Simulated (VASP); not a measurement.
Output of a VASP run:

### OUTCAR
```
 ion  position               nearest neighbor table
   1  0.000  0.000  0.000-   2 2.45   2 2.45   2 2.45   2 2.45   2 2.45   2 2.45
   2  0.500  0.500  0.500-   1 2.45   1 2.45   1 2.45   1 2.45   1 2.45   1 2.45
  LATTYP: Found a body centered orthorhombic cell.
 ALAT       =     3.4103070277
 B/A-ratio  =     1.0304568528
 C/A-ratio  =     1.4357498095
 Subroutine PRICEL returns:
 Original cell was already a primitive cell.
 Subroutine GETGRP returns: Found  8 space group operations
The static configuration has the point symmetry D_2h.
The dynamic configuration has the point symmetry D_2h.
 Subroutine INISYM returns: Found  8 space group operations
 Subroutine IBZKPT returns following result:
 Found     95 irreducible k-points:

 Following reciprocal coordinates:
            Coordinates               Weight
  0.000000  0.000000  0.000000      1.000000
  0.125000  0.000000  0.000000      4.000000
  0.250000  0.000000  0.000000      4.000000
  0.375000  0.000000 -0.000000      4.000000
  0.500000  0.000000  0.000000      2.000000
  0.000000  0.125000 -0.000000      4.000000
  0.125000  0.125000 -0.000000      4.000000
  0.250000  0.125000  0.000000      8.000000
  0.375000  0.125000  0.000000      8.000000
  0.500000  0.125000  0.000000      8.000000
 -0.375000  0.125000 -0.000000      8.000000
 -0.250000  0.125000 -0.000000      8.000000
 -0.125000  0.125000 -0.000000      8.000000
  0.000000  0.250000 -0.000000      4.000000
  0.125000  0.250000 -0.000000      8.000000
  0.250000  0.250000 -0.000000      4.000000
  0.375000  0.250000 -0.000000      8.000000
  0.500000  0.250000  0.000000      8.000000
 -0.375000  0.250000 -0.000000      8.000000
 -0.250000  0.250000 -0.000000      8.000000
 -0.125000  0.250000 -0.000000      8.000000
  0.000000  0.375000  0.000000      4.000000
  0.125000  0.375000  0.000000      8.000000
  0.250000  0.375000  0.000000      8.000000
  0.375000  0.375000 -0.000000      4.000000
  0.500000  0.375000  0.000000      8.000000
 -0.375000  0.375000  0.000000      8.000000
 -0.250000  0.375000 -0.000000      8.000000
 -0.125000  0.375000  0.000000      8.000000
  0.000000  0.500000 -0.000000      2.000000
  0.125000  0.500000  0.000000      8.000000
  0.250000  0.500000 -0.000000      8.000000
  0.375000  0.500000 -0.000000      8.000000
  0.500000  0.500000 -0.000000      2.000000
  0.000000  0.125000  0.125000      2.000000
  0.250000  0.125000  0.125000      2.000000
  0.375000  0.125000  0.125000      4.000000
  0.500000  0.125000  0.125000      4.000000
 -0.375000  0.125000  0.125000      4.000000
 -0.250000  0.125000  0.125000      4.000000
   k-points           NKPTS =     95   k-points in BZ     NKDIM =     95   number of bands    NBANDS=     12
   number of dos      NEDOS =    301   number of ions     NIONS =      2
   total plane-waves  NPLWV =  21952
   dimension x,y,z NGX =    28 NGY =   28 NGZ =   28
   dimension x,y,z NGXF=    56 NGYF=   56 NGZF=   56
   ions per type =               1   1
   PREC   = accura    normal or accurate (medium, high low for compatibility)
   ISTART =      0    job   : 0-new  1-cont  2-samecut
   ICHARG =      2    charge: 1-file 2-atom 10-const
   ISPIN  =      1    spin polarized calculation?
   LNONCOLLINEAR =      F non collinear calculations
   LSORBIT =      F    spin-orbit coupling
   INIWAV =      1    electr: 0-lowe 1-rand  2-diag
   ENCUT  =  600.0 eV  44.10 Ry    6.64 a.u.   7.02  6.92  6.92*2*pi/ulx,y,z
   NELM   =    100;   NELMIN=  2; NELMDL= -5     # of ELM steps
   EDIFF  = 0.1E-06   stopping-criterion for ELM
   LREAL  =      F    real-space projection
   NLSPLINE    = F    spline interpolate recip. space projectors
   LMAXMIX     =    4 max onsite mixed and CHGCAR
   VOSKOWN=      0    Vosko Wilk Nusair interpolation
   EDIFFG = -.1E-01   stopping-criterion for IOM
   NSW    =     30    number of steps for IOM
...
```

### OSZICAR
```
       N       E                     dE             d eps       ncg     rms          rms(c)
DAV:   1     0.447459887811E+02    0.44746E+02   -0.97265E+03  2280   0.153E+03
DAV:   2    -0.374310263628E+02   -0.82177E+02   -0.75006E+02  2928   0.283E+02
DAV:   3    -0.415045416635E+02   -0.40735E+01   -0.40302E+01  3048   0.570E+01
DAV:   4    -0.416632090042E+02   -0.15867E+00   -0.15843E+00  3120   0.974E+00
DAV:   5    -0.416656510003E+02   -0.24420E-02   -0.24417E-02  2920   0.110E+00    0.324E+01
DAV:   6    -0.329821348232E+02    0.86835E+01   -0.11580E+01  2828   0.302E+01    0.305E+01
DAV:   7    -0.333947584155E+02   -0.41262E+00   -0.95232E-01  3124   0.895E+00    0.213E+01
DAV:   8    -0.331647743897E+02    0.22998E+00   -0.56779E-01  2736   0.104E+01    0.290E+00
DAV:   9    -0.332928023434E+02   -0.12803E+00   -0.51736E-01  2336   0.961E+00    0.269E+00
DAV:  10    -0.334364931884E+02   -0.14369E+00   -0.20011E-01  2632   0.456E+00    0.575E-01
DAV:  11    -0.334328542351E+02    0.36390E-02   -0.10933E-02  3052   0.864E-01    0.547E-01
DAV:  12    -0.334308478005E+02    0.20064E-02   -0.73136E-03  2740   0.656E-01    0.205E-01
DAV:  13    -0.334289990089E+02    0.18488E-02   -0.10093E-02  2748   0.890E-01    0.320E-01
DAV:  14    -0.334309170440E+02   -0.19180E-02   -0.19980E-03  2688   0.492E-01    0.530E-02
DAV:  15    -0.334310496830E+02   -0.13264E-03   -0.11231E-04  3176   0.120E-01    0.777E-02
DAV:  16    -0.334310250780E+02    0.24605E-04   -0.55021E-05  3260   0.583E-02    0.101E-02
DAV:  17    -0.334310588369E+02   -0.33759E-04   -0.77556E-06  2512   0.320E-02    0.448E-03
DAV:  18    -0.334310226748E+02    0.36162E-04   -0.34171E-06  2608   0.200E-02    0.600E-03
DAV:  19    -0.334310311357E+02   -0.84609E-05   -0.67911E-07  2856   0.829E-03    0.256E-03
DAV:  20    -0.334310282059E+02    0.29298E-05   -0.60465E-08  1340   0.297E-03    0.148E-03
DAV:  21    -0.334310276766E+02    0.52932E-06   -0.46835E-08  1324   0.311E-03    0.488E-04
DAV:  22    -0.334310280553E+02   -0.37870E-06   -0.44390E-08  1280   0.192E-03    0.392E-04
DAV:  23    -0.334310278212E+02    0.23410E-06   -0.99853E-09  1268   0.113E-03    0.489E-04
DAV:  24    -0.334310280501E+02   -0.22895E-06   -0.20907E-09  1256   0.498E-04    0.314E-04
DAV:  25    -0.334310279177E+02    0.13241E-06   -0.13823E-09  1276   0.396E-04    0.483E-05
DAV:  26    -0.334310280203E+02   -0.10259E-06   -0.38512E-10  1252   0.217E-04    0.614E-05
DAV:  27    -0.334310279778E+02    0.42521E-07   -0.10300E-10  1260   0.871E-05
   1 F= -.33431028E+02 E0= -.33431028E+02  d E =-.334310E+02
```

### OUTCAR
```
------------------------ aborting loop because EDIFF is reached ----------------------------------------
  FORCE on cell =-STRESS in cart. coord.  units (eV):
  Direction    XX          YY          ZZ          XY          YZ          ZX
  --------------------------------------------------------------------------------------
  Total       -0.0070127      0.0199598      0.0199598      0.0000000     -0.7244347      0.0000000
  in kB       -0.3829461      1.0899555      1.0899555      0.0000000    -39.5595019      0.0000000
  external PRESSURE =       0.5989883 kB  Pullay stress =       0.0000000 kB
  volume of cell :       29.34
      direct lattice vectors                 reciprocal lattice vectors
     0.000000000  2.484896440  2.484896440    -0.204233863  0.201215629  0.201215629
     2.448173833  0.036722607  2.448173833     0.204233863 -0.207344024  0.207344024
     2.448173833  2.448173833  0.036722607     0.204233863  0.207344024 -0.207344024
 POSITION                                       TOTAL-FORCE (eV/Angst)
 -----------------------------------------------------------------------------------
      0.00000      0.00000      0.00000        -0.000000     -0.000000     -0.000000
      2.44817      2.48490      2.48490         0.000000      0.000000      0.000000
 -----------------------------------------------------------------------------------
    total drift:                                0.000000      0.000000      0.000000
  FREE ENERGIE OF THE ION-ELECTRON SYSTEM (eV)
  ---------------------------------------------------
  free  energy   TOTEN  =       -33.4310279778 eV

  energy  without entropy=      -33.4310279778  energy(sigma->0) =      -33.43102798

 reached required accuracy - stopping structural energy minimisation
```
(Selected blocks of OUTCAR.)

File POSCAR:
```
YN
1
    0.0000000000     2.4848964402     2.4848964402
    2.4481738327     0.0367226075     2.4481738327
    2.4481738327     2.4481738327     0.0367226075
Y N
1 1
Direct
  0.0000000000   0.0000000000   0.0000000000
  0.5000000000   0.5000000000   0.5000000000
```

### Question
Reconstruct the remaining input files.

### Answer
This is not unique; one that fits is the input of the run itself, r2SCAN meta-GGA, plane waves, VASP's PBE PAW potentials (set 64).

INCAR:
```
# general
SYSTEM   =  YN
PREC     =  Accurate
ENCUT    =  600
LREAL    =  .FALSE.
LASPH    =  .TRUE.   # aspherical one-centre terms

# electronic loop
EDIFF    =  1E-7   # SCF stop (eV)
NELM     =  100   # most electronic steps
ALGO     =  Normal
LMAXMIX  =  4
LMIXTAU  =  .TRUE.

# smearing
ISMEAR   =  0   # Gaussian
SIGMA    =  0.05

# functional
METAGGA  =  R2SCAN

# ions
IBRION   =  2   # conjugate gradients
NSW      =  30   # most ionic steps
ISIF     =  2   # forces and stress, cell fixed
EDIFFG   =  -0.01

# output
LWAVE    =  .FALSE.
LCHARG   =  .FALSE.
```

KPOINTS:
```
Automatic mesh
0
Gamma
8 8 8
0 0 0
```

POTCAR, in this order: Y_sv N (PBE.64 set). Program: vasp_std.

The compound is YN in the rock salt structure. This cell was strained or had an atom moved on purpose.
